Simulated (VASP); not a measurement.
Calculation: rev-vdW-DF2, VASP's PBE PAW potentials (set 64) (plane waves; VASP).

A VASP calculation is set up with these files.

KPOINTS:
```
Regular mesh
0
Gamma
11 11 11
0 0 0
```

### POSCAR
```
CaO
1.0
  0.0000000000   2.4005969086   2.4005969086
  2.4005969086   0.0000000000   2.4005969086
  2.4005969086   2.4005969086   0.0000000000
Ca O
1 1
Cartesian
  0.0000000000   0.0000000000   0.0000000000
  2.4005969086   2.4005969086   2.4005969086
```

**INCAR**
```
SYSTEM = CaO
PREC = Accurate; ENCUT = 520; LREAL = .FALSE.
LASPH = .TRUE.
EDIFF = 1E-7; NELM = 100; ALGO = Normal
ISMEAR = -5
GGA = MK; LUSE_VDW = .TRUE.; AGGAC = 0.0
PARAM1 = 0.1234568; PARAM2 = 0.7114; ZAB_VDW = -1.8867
ISIF = 2
LWAVE = .FALSE.; LCHARG = .TRUE.; LORBIT = 11
NEDOS = 601
```

POTCAR, in this order: Ca_sv O (PBE.64 set). Program: vasp_std.

The resulting files:

OUTCAR:
```
 ion  position               nearest neighbor table
   1  0.000  0.000  0.000-   2 2.40   2 2.40   2 2.40   2 2.40   2 2.40   2 2.40
   2  0.500  0.500  0.500-   1 2.40   1 2.40   1 2.40   1 2.40   1 2.40   1 2.40
  LATTYP: Found a face centered cubic cell.
 ALAT       =     4.8011938172
 Subroutine PRICEL returns:
 Original cell was already a primitive cell.
 Subroutine GETGRP returns: Found 48 space group operations
The static configuration has the point symmetry O_h .
The dynamic configuration has the point symmetry O_h .
 Subroutine INISYM returns: Found 48 space group operations
 Subroutine IBZKPT returns following result:
 Found     56 irreducible k-points:

 Following reciprocal coordinates:
            Coordinates               Weight
  0.000000  0.000000  0.000000      1.000000
  0.090909  0.000000  0.000000      8.000000
  0.181818  0.000000  0.000000      8.000000
  0.272727  0.000000  0.000000      8.000000
  0.363636  0.000000  0.000000      8.000000
  0.454545  0.000000  0.000000      8.000000
  0.090909  0.090909  0.000000      6.000000
  0.181818  0.090909  0.000000     24.000000
  0.272727  0.090909  0.000000     24.000000
  0.363636  0.090909  0.000000     24.000000
  0.454545  0.090909  0.000000     24.000000
 -0.454545  0.090909  0.000000     24.000000
 -0.363636  0.090909  0.000000     24.000000
 -0.272727  0.090909  0.000000     24.000000
 -0.181818  0.090909  0.000000     24.000000
 -0.090909  0.090909  0.000000     12.000000
  0.181818  0.181818  0.000000      6.000000
  0.272727  0.181818  0.000000     24.000000
  0.363636  0.181818  0.000000     24.000000
  0.454545  0.181818  0.000000     24.000000
 -0.454545  0.181818  0.000000     24.000000
 -0.363636  0.181818  0.000000     24.000000
 -0.272727  0.181818  0.000000     24.000000
 -0.181818  0.181818  0.000000     12.000000
...
```

File OSZICAR:
```
       N       E                     dE             d eps       ncg     rms          rms(c)
DAV:   1     0.133454161418E+03    0.13345E+03   -0.87313E+03  1344   0.137E+03
DAV:   2    -0.471125230468E+01   -0.13817E+03   -0.13101E+03  1520   0.336E+02
DAV:   3    -0.111334320093E+02   -0.64222E+01   -0.63706E+01  1696   0.758E+01
DAV:   4    -0.113608094858E+02   -0.22738E+00   -0.22720E+00  1936   0.127E+01
DAV:   5    -0.113645135848E+02   -0.37041E-02   -0.37038E-02  1692   0.150E+00    0.860E+00
DAV:   6    -0.967778471098E+01    0.16867E+01   -0.89243E+00  1552   0.278E+01    0.366E+00
DAV:   7    -0.962649807511E+01    0.51287E-01   -0.73068E-01  1864   0.841E+00    0.172E+00
DAV:   8    -0.961795945699E+01    0.85386E-02   -0.81988E-02  1456   0.318E+00    0.417E-01
DAV:   9    -0.961564783237E+01    0.23116E-02   -0.22410E-02  1712   0.121E+00    0.130E-01
DAV:  10    -0.961597909330E+01   -0.33126E-03   -0.19321E-03  1412   0.459E-01    0.268E-02
DAV:  11    -0.961600502934E+01   -0.25936E-04   -0.28608E-04  1856   0.145E-01    0.253E-02
DAV:  12    -0.961599549102E+01    0.95383E-05   -0.43847E-05  1600   0.724E-02    0.358E-03
DAV:  13    -0.961599518707E+01    0.30396E-06   -0.28651E-06  1776   0.165E-02    0.651E-04
DAV:  14    -0.961599500813E+01    0.17894E-06   -0.13028E-07  1348   0.423E-03    0.228E-04
DAV:  15    -0.961599502812E+01   -0.19992E-07   -0.14963E-08   820   0.160E-03
   1 F= -.96159950E+01 E0= -.96159950E+01  d E =0.000000E+00
```

File OUTCAR:
```
------------------------ aborting loop because EDIFF is reached ----------------------------------------
  FORCE on cell =-STRESS in cart. coord.  units (eV):
  Direction    XX          YY          ZZ          XY          YZ          ZX
  --------------------------------------------------------------------------------------
  Total       -0.0002394     -0.0002394     -0.0002394      0.0000000      0.0000000     -0.0000000
  in kB       -0.0138641     -0.0138641     -0.0138641      0.0000000      0.0000000     -0.0000000
  external PRESSURE =      -0.0138641 kB  Pullay stress =       0.0000000 kB
  volume of cell :       27.67
      direct lattice vectors                 reciprocal lattice vectors
     0.000000000  2.400596909  2.400596909    -0.208281531  0.208281531  0.208281531
     2.400596909  0.000000000  2.400596909     0.208281531 -0.208281531  0.208281531
     2.400596909  2.400596909  0.000000000     0.208281531  0.208281531 -0.208281531
  FREE ENERGIE OF THE ION-ELECTRON SYSTEM (eV)
  ---------------------------------------------------
  free  energy   TOTEN  =        -9.6159950281 eV

  energy  without entropy=       -9.6159950281  energy(sigma->0) =       -9.61599503

 total charge

# of ion       s       p       d       tot
------------------------------------------
    1        2.040   5.879   0.304   8.224
    2        1.543   3.449   0.000   4.992
--------------------------------------------------
tot          3.584   9.328   0.304  13.216
```
(Selected blocks of OUTCAR.)

File OUTCAR:
```
 val. band max:        2.2187339064   @ k =   0.0000   0.0000   0.0000

 cond. band min:       5.8642860263   @ k =   0.4545   0.4545   0.0000


 Fermi energy:         2.2324063263

 k-point     1 :       0.0000    0.0000    0.0000
  band No.  band energies     occupation
      1     -35.2645      2.00000
      2     -16.1083      2.00000
      3     -16.1083      2.00000
      4     -16.1083      2.00000
      5     -13.2090      2.00000
      6       2.2187      2.00000
      7       2.2187      2.00000
      8       2.2187      2.00000
      9       6.9803      0.00000
     10       8.4142      0.00000
     11       8.4142      0.00000
     12       8.4142      0.00000

 k-point     2 :       0.0909    0.0000    0.0000
  band No.  band energies     occupation
      1     -35.2562      2.00000
      2     -16.2283      2.00000
      3     -16.1127      2.00000
      4     -16.1127      2.00000
      5     -13.0834      2.00000
      6       1.9153      2.00000
      7       2.1016      2.00000
      8       2.1016      2.00000
      9       7.3622      0.00000
     10       8.3875      0.00000
     11       8.5570      0.00000
     12       8.5570      0.00000

 k-point     3 :       0.1818    0.0000    0.0000
  band No.  band energies     occupation
      1     -35.2337      2.00000
      2     -16.5118      2.00000
      3     -16.1245      2.00000
      4     -16.1245      2.00000
      5     -12.7837      2.00000
      6       1.2348      2.00000
      7       1.8103      2.00000
      8       1.8103      2.00000
      9       8.2140      0.00000
     10       8.4505      0.00000
     11       8.9573      0.00000
     12       8.9573      0.00000

 k-point     4 :       0.2727    0.0000    0.0000
  band No.  band energies     occupation
      1     -35.2040      2.00000
      2     -16.8277      2.00000
      3     -16.1399      2.00000
      4     -16.1399      2.00000
      5     -12.4453      2.00000
      6       0.5057      2.00000
...
```

The compound is CaO in the rock salt structure. It was relaxed first.
